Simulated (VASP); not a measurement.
Calculation: PBEsol GGA, VASP's PBE PAW potentials (set 64) (plane waves; VASP).

The input files of a VASP run:

**KPOINTS**
```
Automatic mesh
0
Gamma
13 13 13
0 0 0
```

### INCAR
```
ALGO  =  Normal
EDIFF  =  1E-6
EDIFFG  =  -0.02
ENCUT  =  500
GGA  =  PS
IBRION  =  2
ISIF  =  3
ISMEAR  =  1
LASPH  =  .TRUE.
LCHARG  =  .FALSE.
LMAXMIX  =  4
LREAL  =  .FALSE.
LWAVE  =  .FALSE.
NELM  =  100
NSW  =  40
PREC  =  Accurate
PSTRESS  =  100
SIGMA  =  0.1
SYSTEM  =  NiAl
```

File POSCAR:
```
NiAl
1
    2.8136450087     0.0000000000    -0.0000000000
    0.0000000000     2.8136450087     0.0000000000
   -0.0000000000    -0.0000000000     2.8136450087
Al Ni
1 1
Direct
  0.5000000000   0.5000000000   0.5000000000
  0.0000000000   0.0000000000   0.0000000000
```

POTCAR, in this order: Al Ni (PBE.64 set). Program: vasp_std.

Task: Estimate the energy per atom (σ→0), band gap (on the k-mesh).

Result: 
| Quantity | Value |
|---|---|
| energy per atom (σ→0) | -5.778 eV/atom |
| band gap (on the k-mesh) | none (metal, semimetal or under 0.01 eV) |

OSZICAR:
```
...
DAV:   7    -0.115793811134E+02    0.33187E+01   -0.17286E+01  1854   0.821E+01    0.110E+00
DAV:   8    -0.115721669828E+02    0.72141E-02   -0.37330E-01  2006   0.772E+00    0.106E+00
DAV:   9    -0.115564719458E+02    0.15695E-01   -0.53300E-02  1944   0.383E+00    0.200E-01
DAV:  10    -0.115560704727E+02    0.40147E-03   -0.12486E-03  1924   0.539E-01    0.992E-02
DAV:  11    -0.115560644244E+02    0.60483E-05   -0.57419E-05  2394   0.104E-01    0.310E-02
DAV:  12    -0.115560625403E+02    0.18841E-05   -0.71504E-06  1848   0.462E-02    0.466E-03
DAV:  13    -0.115560623606E+02    0.17968E-06   -0.18707E-07   868   0.461E-03
   1 F= -.10165798E+02 E0= -.10165805E+02  d E =-.101658E+02
```

The compound is NiAl in the CsCl type structure. It was relaxed first under an external pressure of 10 GPa. The run is not spin-polarised, so no magnetic state was tried. The electron count is odd and the run is not spin-polarised, which forces a metal. With PSTRESS set, F and E0 in the last line of OSZICAR include the pressure–volume term (an enthalpy); the energy per atom in the table leaves it out.
